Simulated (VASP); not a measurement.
# ScOs3 (Pm-3m) in VASP: notebook

The runs below take ScOs3 through single point, relaxation of cell and atoms, with PBE.

All numbers are computed with VASP 6.6.1; they aren't measurements. Logs are shortened: lines on timing, memory, paths and dates and some standing lists are left out, and cuts for length are marked.

**1. Starting point**

It takes space group Pm-3m (No. 221, cubic). The conventional cell has a = 3.950 Å, b = 3.950 Å, c = 3.950 Å, α = 90.00°, β = 90.00°, γ = 90.00°. Around Os (site symmetry 4/mmm) lie 8 Os at 2.79 Å and 4 Sc at 2.79 Å. Sc (site symmetry m-3m) has 12 Os at 2.79 Å as nearest neighbours.

The cell comes from a database or a generator and needn't be the stable form of this composition.

**2. Single point, PBE**

INCAR reads:

```
SYSTEM = ScOs3
  PREC = Accurate
  ENCUT = 520
  EDIFF = 1E-7
  ISMEAR = -1
  SIGMA = 0.05
  LREAL = .FALSE.
  LASPH = .TRUE.
  NELM = 80
  ALGO = Normal
  ISIF = 2
  LWAVE = .FALSE.
  LCHARG = .TRUE.
  GGA = PE
  LELF = .TRUE.
  LVHAR = .TRUE.
  NBANDS = 26
```

KPOINTS reads:

```
Automatic mesh
0
G
  7 7 7
  0 0 0
```

POSCAR reads:

```
ScOs3
1.0
    3.9499928191      0.0000000000      0.0000000000
    0.0000000000      3.9499928191      0.0000000000
    0.0000000000      0.0000000000      3.9499928191
Os Sc
3 1
Direct
    0.5000000000      0.5000000000      0.0000000000
    0.0000000000      0.5000000000      0.5000000000
    0.5000000000      0.0000000000      0.5000000000
    0.0000000000      0.0000000000      0.0000000000
```

Potentials or basis: VASP PAW PBE potentials, release 64 (Os, Sc_sv).

Run with:

```bash
cat potpaw_PBE.64/Os/POTCAR potpaw_PBE.64/Sc_sv/POTCAR > POTCAR
mpirun -np 1 vasp_std > vasp.out
```

OUTCAR:

```text
SYSTEM = ScOs3
   PREC = Accurate
   ENCUT = 520
   EDIFF = 1E-7
   ISMEAR = -1
   LREAL = .FALSE.
   LASPH = .TRUE.
   NELM = 80
   ISIF = 2
   GGA = PE

 ion  position               nearest neighbor table
   1  0.500  0.500  0.000-   2 2.79   3 2.79   4 2.79   2 2.79   3 2.79   3 2.79   4 2.79   3 2.79
                             2 2.79   4 2.79   2 2.79   4 2.79
   2  0.000  0.500  0.500-   1 2.79   3 2.79   4 2.79   1 2.79   4 2.79   3 2.79   4 2.79   4 2.79
                             1 2.79   3 2.79   1 2.79   3 2.79
   3  0.500  0.000  0.500-   1 2.79   2 2.79   4 2.79   1 2.79   4 2.79   1 2.79   2 2.79   1 2.79
                             2 2.79   4 2.79   4 2.79   2 2.79
   4  0.000  0.000  0.000-   1 2.79   2 2.79   3 2.79   2 2.79   3 2.79   1 2.79   2 2.79   2 2.79
                             1 2.79   3 2.79   3 2.79   1 2.79

  LATTYP: Found a simple cubic cell.
 ALAT       =     3.9499928191

  Lattice vectors:

 A1 = (   3.9499928191,   0.0000000000,   0.0000000000)
 A2 = (   0.0000000000,   3.9499928191,   0.0000000000)
 A3 = (   0.0000000000,   0.0000000000,   3.9499928191)

Analysis of symmetry for initial positions (statically):
=====================================================================
 Subroutine PRICEL returns:
 Original cell was already a primitive cell.

 Routine SETGRP: Setting up the symmetry group for a
 simple cubic supercell.

 Subroutine GETGRP returns: Found 48 space group operations
[... 9 lines left out ...]

 Routine SETGRP: Setting up the symmetry group for a
 simple cubic supercell.

 Subroutine GETGRP returns: Found 48 space group operations
[... 11 lines left out ...]
                                     Primitive cell

  volume of cell :      61.6295

  direct lattice vectors                    reciprocal lattice vectors
     3.949992819  0.000000000  0.000000000     0.253165017  0.000000000  0.000000000
     0.000000000  3.949992819  0.000000000     0.000000000  0.253165017  0.000000000
     0.000000000  0.000000000  3.949992819     0.000000000  0.000000000  0.253165017

  length of vectors
     3.949992819  3.949992819  3.949992819     0.253165017  0.253165017  0.253165017

  position of ions in fractional coordinates (direct lattice)
     0.500000000  0.500000000  0.000000000
     0.000000000  0.500000000  0.500000000
     0.500000000  0.000000000  0.500000000
     0.000000000  0.000000000  0.000000000

  ion indices of the primitive-cell ions
   primitive index   ion index
                 1           1
                 2           2
                 3           3
                 4           4

----------------------------------------------------------------------------------------

 KPOINTS: Automatic mesh

Automatic generation of k-mesh.
 Grid dimensions read from file:
 generate k-points for:    7    7    7

 Generating k-lattice:

  Cartesian coordinates                     Fractional coordinates (reciprocal lattice)
     0.036166431  0.000000000  0.000000000     0.142857143  0.000000000  0.000000000
     0.000000000  0.036166431  0.000000000     0.000000000  0.142857143  0.000000000
     0.000000000  0.000000000  0.036166431     0.000000000  0.000000000  0.142857143

  Length of vectors
     0.036166431  0.036166431  0.036166431

  Shift w.r.t. Gamma in fractional coordinates (k-lattice)
     0.000000000  0.000000000  0.000000000

 Subroutine IBZKPT returns following result:
 ===========================================

 Found     20 irreducible k-points:

 Following reciprocal coordinates:
            Coordinates               Weight
  0.000000  0.000000  0.000000      1.000000
  0.142857  0.000000  0.000000      6.000000
  0.285714  0.000000  0.000000      6.000000
  0.428571  0.000000  0.000000      6.000000
  0.142857  0.142857  0.000000     12.000000
  0.285714  0.142857  0.000000     24.000000
[... 12 lines left out ...]
  0.428571  0.428571  0.285714     24.000000
  0.428571  0.428571  0.428571      8.000000
   k-points           NKPTS =     20   k-points in BZ     NKDIM =     20   number of bands    NBANDS=     26
   number of dos      NEDOS =    301   number of ions     NIONS =      4
   total plane-waves  NPLWV =  27000
   dimension x,y,z NGX =    30 NGY =   30 NGZ =   30
   dimension x,y,z NGXF=    60 NGYF=   60 NGZF=   60
   ions per type =               3   1
   NGX,Y,Z   is equivalent  to a cutoff of  12.63, 12.63, 12.63 a.u.
   NGXF,Y,Z  is equivalent  to a cutoff of  25.25, 25.25, 25.25 a.u.
 SYSTEM =  ScOs3
   PREC   = accura    normal or accurate (medium, high low for compatibility)
   ISTART =      0    job   : 0-new  1-cont  2-samecut
   ICHARG =      2    charge: 1-file 2-atom 10-const
   ISPIN  =      1    spin polarized calculation?
   LNONCOLLINEAR =      F non collinear calculations
   LSORBIT =      F    spin-orbit coupling
   LASPH  =      T    aspherical Exc in radial PAW
   ENCUT  =  520.0 eV  38.22 Ry    6.18 a.u.   7.34  7.34  7.34*2*pi/ulx,y,z
   NELM   =     80;   NELMIN=  2; NELMDL= -5     # of ELM steps
   EDIFF  = 0.1E-06   stopping-criterion for ELM
   LREAL  =      F    real-space projection
   EDIFFG = 0.1E-05   stopping-criterion for IOM
   NSW    =      0    number of steps for IOM
   IBRION =     -1    ionic relax: 0-MD 1-quasi-New 2-CG
   NFREE  =      0    steps in history (QN), initial steepest desc. (CG)
   ISIF   =      2    stress and relaxation
   ISYM   =      2    0-nonsym 1-usesym 2-fastsym
   POTIM  = 0.5000    time-step for ionic-motion
   TEBEG  =    0.0;   TEEND  =   0.0 temperature during run
   PSTRESS=    0.0 pullay stress
   NELECT =      35.0000    total number of electrons
   NUPDOWN=      -1.0000    fix difference up-down
   EMIN   =  10.00;   EMAX   =-10.00  energy-range for DOS
   EFERMI =   0.00;   METHOD = LEGACY
   ISMEAR =    -1;   SIGMA  =   0.05  broadening in eV -4-tet -1-fermi 0-gaus
   EFERMI_NEDOS =   21; number of points for ismear=-14 and -15
   IALGO  =     38    algorithm
   IMIX   =      4    mixing-type and parameters
     AMIX     =   0.40;   BMIX     =  1.00
     AMIX_MAG =   1.60;   BMIX_MAG =  1.00
  volume/ion in A,a.u.               =      15.41       103.97
  Fermi-wavevector in a.u.,A,eV,Ry     =   1.355713  2.561927 25.006946  1.837959
  Thomas-Fermi vector in A             =   2.482778
   LORBIT       =      0    0 simple, 1 ext, 2 COOP (PROOUT), +10 PAW based schemes
   GGA     = PE    functional components
   LHFCALC =     F    Hartree Fock is set to
   AEXX    =    0.0000 exact exchange contribution
   IVDW    =     0    specifies the selected vdW correction
   LEPSILON=     F    determine dielectric tensor
   LRPA    =     F    only Hartree local field effects (RPA)
 non-spin polarized calculation
  energy-cutoff  :      520.00
  volume of cell :       61.63
 maximum number of plane-waves:      1677
 NGX is ok and might be reduce to    30
   NGX = 15   NGY = 15   NGZ = 15

 number of electron      35.0000005 magnetization

 Free energy of the ion-electron system (eV)
  ---------------------------------------------------
  ext. energy  EPLUGINS =         0.00000000
  ---------------------------------------------------
  free energy    TOTEN  =       -39.56524968 eV

  energy without entropy =      -39.50123053  energy(sigma->0) =      -39.53324010

 E-fermi :   7.3004     XC(G=0): -13.0957

 val. band max:        7.2984115849   @ k =   0.4286   0.0000   0.0000
 cond. band min:       7.3234564701   @ k =   0.4286   0.2857   0.1429
 fundamental gap:      0.0250448852
 Fermi energy:         7.3003570211

 k-point     1 :       0.0000    0.0000    0.0000
  band No.  band energies     occupation
      1     -40.6334      2.00000
      2     -19.3580      2.00000
      3     -19.3580      2.00000
      4     -19.3580      2.00000
      5      -1.5058      2.00000
      6       1.4734      2.00000
[... 18 lines left out ...]
     25      12.2363      0.00000
     26      13.1466      0.00000

 k-point     2 :       0.1429    0.0000    0.0000
  band No.  band energies     occupation
      1     -40.6325      2.00000
      2     -19.3718      2.00000
      3     -19.3605      2.00000
      4     -19.3605      2.00000
      5      -1.2250      2.00000
      6       1.6627      2.00000
[... 18 lines left out ...]
     25      12.0677      0.00000
     26      13.1410      0.00000

 k-point     3 :       0.2857    0.0000    0.0000
  band No.  band energies     occupation
      1     -40.6303      2.00000
      2     -19.4026      2.00000
      3     -19.3662      2.00000
      4     -19.3662      2.00000
      5      -0.4444      2.00000
      6       2.1077      2.00000
[... 18 lines left out ...]
     25      11.7188      0.00000
     26      13.1117      0.00000

 k-point     4 :       0.4286    0.0000    0.0000
  band No.  band energies     occupation
      1     -40.6286      2.00000
      2     -19.4270      2.00000
      3     -19.3708      2.00000
      4     -19.3708      2.00000
      5       0.5334      2.00000
      6       2.1966      2.00000
[... 18 lines left out ...]
     25      11.4658      0.00000
     26      13.0965      0.00000

 k-point     5 :       0.1429    0.1429    0.0000
  band No.  band energies     occupation
      1     -40.6316      2.00000
      2     -19.3783      2.00000
      3     -19.3677      2.00000
      4     -19.3630      2.00000
      5      -0.9560      2.00000
      6       1.8506      2.00000
[... 18 lines left out ...]
     25      12.1615      0.00000
     26      12.7054      0.00000

 k-point     6 :       0.2857    0.1429    0.0000
  band No.  band energies     occupation
      1     -40.6297      2.00000
      2     -19.4026      2.00000
      3     -19.3742      2.00000
      4     -19.3686      2.00000
      5      -0.2052      2.00000
      6       2.3124      2.00000
[... 311 lines left out ...]
 k-point    17 :       0.2857    0.2857    0.2857
  band No.  band energies     occupation
      1     -40.6276      2.00000
      2     -19.4079      2.00000
      3     -19.3839      2.00000
      4     -19.3839      2.00000
      5       0.8815      2.00000
      6       2.6809      2.00000
[... 18 lines left out ...]
     25      11.7074      0.00000
     26      13.4316      0.00000

 k-point    18 :       0.4286    0.2857    0.2857
  band No.  band energies     occupation
      1     -40.6272      2.00000
      2     -19.4050      2.00000
      3     -19.3937      2.00000
      4     -19.3809      2.00000
      5       1.3394      2.00000
      6       2.1694      2.00000
[... 18 lines left out ...]
     25      11.6151      0.00000
     26      12.3199      0.00000

 k-point    19 :       0.4286    0.4286    0.2857
  band No.  band energies     occupation
      1     -40.6272      2.00000
      2     -19.3984      2.00000
      3     -19.3932      2.00000
      4     -19.3837      2.00000
      5       1.5198      2.00000
      6       1.9056      2.00000
[... 18 lines left out ...]
     25      11.5750      0.00000
     26      12.1553      0.00000

 k-point    20 :       0.4286    0.4286    0.4286
  band No.  band energies     occupation
      1     -40.6275      2.00000
      2     -19.3908      2.00000
      3     -19.3861      2.00000
      4     -19.3861      2.00000
      5       1.3884      2.00000
      6       1.5915      2.00000
[... 18 lines left out ...]
     25      11.8012      0.00000
     26      12.2191      0.00000

------------------------ aborting loop because EDIFF is reached ----------------------------------------

  FORCE on cell =-STRESS in cart. coord.  units (eV):
  Direction    XX          YY          ZZ          XY          YZ          ZX
  --------------------------------------------------------------------------------------
  -------------------------------------------------------------------------------------
  Total        0.0739112      0.0739112      0.0739112     -0.0000000     -0.0000000      0.0000000
  in kB        1.9214630      1.9214630      1.9214630     -0.0000000     -0.0000000      0.0000000
  external PRESSURE =       1.9214630 kB  Pullay stress =       0.0000000 kB

 VOLUME and BASIS-vectors are now :
 -----------------------------------------------------------------------------
  energy-cutoff  :      520.00
  volume of cell :       61.63
      direct lattice vectors                 reciprocal lattice vectors
     3.949992819  0.000000000  0.000000000     0.253165017  0.000000000  0.000000000
     0.000000000  3.949992819  0.000000000     0.000000000  0.253165017  0.000000000
     0.000000000  0.000000000  3.949992819     0.000000000  0.000000000  0.253165017

 POSITION                                       TOTAL-FORCE (eV/Angst)
 -----------------------------------------------------------------------------------
      1.97500      1.97500      0.00000         0.000000      0.000000      0.000000
      0.00000      1.97500      1.97500         0.000000      0.000000      0.000000
      1.97500      0.00000      1.97500         0.000000      0.000000      0.000000
      0.00000      0.00000      0.00000         0.000000      0.000000      0.000000
 -----------------------------------------------------------------------------------
    total drift:                                0.000000      0.000000     -0.000000

  FREE ENERGIE OF THE ION-ELECTRON SYSTEM (eV)
  ---------------------------------------------------
  free  energy   TOTEN  =       -39.5652496763 eV

  energy  without entropy=      -39.5012305274  energy(sigma->0) =      -39.53324010
```

Run time: 17 s. Hardware: 1 thread of Intel Xeon 6975P-C (Granite Rapids), shared host; peak memory 0.18 GiB.

What came out:

```yaml
Free_energy: -39.5652 eV
Pressure: 0.2 GPa
Band_gap_on_the_k_mesh: none (metal or under the smearing width)
```

The run has no spin-orbit coupling, so splittings on Os are missing.

**3. Relaxation of cell and atoms, PBE**

This run uses another cell than the first one, of 17.36 Å³/atom, 1.127 times its volume.

INCAR reads:

```
SYSTEM = ScOs3
PREC = Accurate
ENCUT = 600
EDIFF = 1E-6
ISMEAR = -1
SIGMA = 0.05
LREAL = .FALSE.
LASPH = .TRUE.
NELM = 80
ALGO = Normal
ISIF = 3
LWAVE = .FALSE.
LCHARG = .FALSE.
GGA = PE
IBRION = 2
NSW = 90
EDIFFG = -0.015
```

KPOINTS reads:

```
regular mesh
0
G
  7 7 7
  0 0 0
```

POSCAR reads:

```
ScOs3
1.0
    4.1100000000      0.0000000000      0.0000000000
    0.0000000000      4.1100000000      0.0000000000
    0.0000000000      0.0000000000      4.1100000000
Os Sc
3 1
Direct
    0.5000000000      0.5000000000      0.0000000000
    0.0000000000      0.5000000000      0.5000000000
    0.5000000000      0.0000000000      0.5000000000
    0.0000000000      0.0000000000      0.0000000000
```

Potentials or basis: VASP PAW PBE potentials, release 64 (Os, Sc_sv).

Run with:

```bash
cat potpaw_PBE.64/Os/POTCAR potpaw_PBE.64/Sc_sv/POTCAR > POTCAR
mpirun -np 1 vasp_std > vasp.out
```

Run time: 65 s. Hardware: 1 thread of Intel Xeon 6975P-C (Granite Rapids), shared host; peak memory 0.23 GiB.

The run converged. Its results:

* Free energy: -39.5686 eV
* Relaxed volume: 15.42 Å³/atom
* Relaxed cell: a = 3.951 Å, b = 3.951 Å, c = 3.951 Å, α = 90.00°, β = 90.00°, γ = 90.00°
* Space group after relaxing (to 0.05 Å): Pm-3m (No. 221)
* Energy gained by relaxing: 156.2 meV/atom
* Ionic steps: 5
* Pressure after relaxing: 0.0 GPa
* Band gap on the k mesh: none (metal or under the smearing width)

The path:
```tsv
step	energy change (eV)	largest force (eV/Å)	pressure (GPa)	volume (Å³)
1	0.0000	0.0000	-23.17	69.43
2	3.9418	0.0000	128.68	47.13
3	-0.6185	0.0000	-2.84	62.41
4	-0.6241	0.0000	-0.96	61.93
5	-0.6248	0.0000	0.03	61.70
```

Final structure:
```
Os Sc
1.0
     3.95146    0.00000    0.00000
     0.00000    3.95146    0.00000
     0.00000    0.00000    3.95146
Os Sc
3 1
Direct
  0.50000 0.50000 0.00000
  0.00000 0.50000 0.50000
  0.50000 0.00000 0.50000
  0.00000 0.00000 0.00000
```

Levels at points of the mesh, in eV from the Fermi level:
```tsv
k point	band 15	band 16	band 17	band 18	band 19	band 20
(0.00, 0.00, 0.00)	1.05	1.05	2.56	3.13	3.13	3.13
```

The run has no spin-orbit coupling, so splittings on Os are missing.
